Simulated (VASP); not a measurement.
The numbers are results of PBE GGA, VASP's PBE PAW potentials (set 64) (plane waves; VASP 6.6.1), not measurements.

The input files of a VASP run:

### KPOINTS
```
Automatic
0
gamma
  6 6 6
```

**INCAR**
```
SYSTEM = SrTe
PREC = Accurate
ENCUT = 400
EDIFF = 1E-6
NELM = 100
ALGO = Normal
LREAL = .FALSE.
LASPH = .TRUE.
ISMEAR = 0
SIGMA = 0.05
GGA = PE
LMAXMIX = 4
LWAVE = .FALSE.
LCHARG = .FALSE.
ISIF = 2
AMIX = 1.0
BMIX = 3.0
IMIX = 4
```

**POSCAR**
```
SrTe
1
    0.0000000000     3.3966000000     3.3966000000
    3.3966000000     0.0000000000     3.3966000000
    3.3966000000     3.3966000000     0.0000000000
Sr Te
1 1
Direct
  0.0000000000   0.0000000000   0.0000000000
  0.5000000000   0.5000000000   0.5000000000
```

POTCAR, in this order: Sr_sv Te (PBE.64 set). Program: vasp_std.

The run wrote:

### OSZICAR
```
       N       E                     dE             d eps       ncg     rms          rms(c)
DAV:   1     0.651409408835E+02    0.65141E+02   -0.59947E+03   384   0.937E+02
DAV:   2    -0.440466188175E+01   -0.69546E+02   -0.64877E+02   480   0.183E+02
DAV:   3    -0.820069459771E+01   -0.37960E+01   -0.37796E+01   496   0.413E+01
DAV:   4    -0.836376518705E+01   -0.16307E+00   -0.16296E+00   608   0.882E+00
DAV:   5    -0.836658402084E+01   -0.28188E-02   -0.28186E-02   496   0.119E+00    0.136E+01
DAV:   6    -0.825594697144E+01    0.11064E+00   -0.15882E-01   508   0.251E+00    0.660E+00
DAV:   7    -0.825512631211E+01    0.82066E-03   -0.15872E-01   504   0.272E+00    0.947E-01
DAV:   8    -0.825826903055E+01   -0.31427E-02   -0.16027E-02   588   0.778E-01    0.326E-01
DAV:   9    -0.825923812012E+01   -0.96909E-03   -0.28185E-03   472   0.384E-01    0.191E-01
DAV:  10    -0.825938899556E+01   -0.15088E-03   -0.48257E-04   608   0.113E-01    0.868E-02
DAV:  11    -0.825947512547E+01   -0.86130E-04   -0.86569E-05   456   0.711E-02    0.101E-02
DAV:  12    -0.825948109276E+01   -0.59673E-05   -0.15880E-05   660   0.246E-02    0.960E-03
DAV:  13    -0.825948159550E+01   -0.50274E-06   -0.10628E-06   336   0.874E-03
   1 F= -.82594816E+01 E0= -.82594816E+01  d E =-.486749E-18
```

### OUTCAR
```
------------------------ aborting loop because EDIFF is reached ----------------------------------------
  FORCE on cell =-STRESS in cart. coord.  units (eV):
  Direction    XX          YY          ZZ          XY          YZ          ZX
  --------------------------------------------------------------------------------------
  Total       -0.4563524     -0.4563524     -0.4563524      0.0000000     -0.0000000      0.0000000
  in kB       -9.3292709     -9.3292709     -9.3292709      0.0000000     -0.0000000      0.0000000
  external PRESSURE =      -9.3292709 kB  Pullay stress =       0.0000000 kB
  volume of cell :       78.37
      direct lattice vectors                 reciprocal lattice vectors
     0.000000000  3.396600000  3.396600000    -0.147206030  0.147206030  0.147206030
     3.396600000  0.000000000  3.396600000     0.147206030 -0.147206030  0.147206030
     3.396600000  3.396600000  0.000000000     0.147206030  0.147206030 -0.147206030
 POSITION                                       TOTAL-FORCE (eV/Angst)
 -----------------------------------------------------------------------------------
      0.00000      0.00000      0.00000        -0.000000     -0.000000     -0.000000
      3.39660      3.39660      3.39660         0.000000      0.000000      0.000000
 -----------------------------------------------------------------------------------
    total drift:                                0.000000     -0.000000     -0.000000
  FREE ENERGIE OF THE ION-ELECTRON SYSTEM (eV)
  ---------------------------------------------------
  free  energy   TOTEN  =        -8.2594815955 eV

  energy  without entropy=       -8.2594815955  energy(sigma->0) =       -8.25948160
```
(Selected blocks of OUTCAR.)

The compound is SrTe in the rock salt structure. The cell was not relaxed at this level. The run is one of a series of settings (AMIX = 1.0, BMIX = 3.0, IMIX = 4 against the base run), some of them coarse on purpose.
